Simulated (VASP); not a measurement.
```yaml
crystal:
  lattice:
    - [4.06835, 0.00000, 0.00000]
    - [0.00000, 4.06835, 0.00000]
    - [0.00000, 0.00000, 4.06835]
  atoms:
    - { symbol: Sc, position: [0.00000, 0.00000, 0.00000] }
    - { symbol: F, position: [0.50000, 0.00000, 0.00000] }
    - { symbol: F, position: [0.00000, 0.50000, 0.00000] }
    - { symbol: F, position: [0.00000, 0.00000, 0.50000] }
```

Level of theory: PBE GGA, VASP's PBE PAW potentials (set 64) (plane waves; VASP 6.6.1). Numerical set-up: 500 eV cut-off, 5×5×5 Γ-centred mesh, Gaussian smearing of 0.050 eV, potentials Sc_sv F.

### Question
What does the run give for the energy per atom (σ→0)?

### Answer

- energy per atom (σ→0): -6.887 eV/atom

Only differences to runs with the same potentials and settings are physical.

The structure comes from a measured ScF3 entry (Pm-3m) of the Crystallography Open Database, whose conditions weren't checked. It was relaxed first.
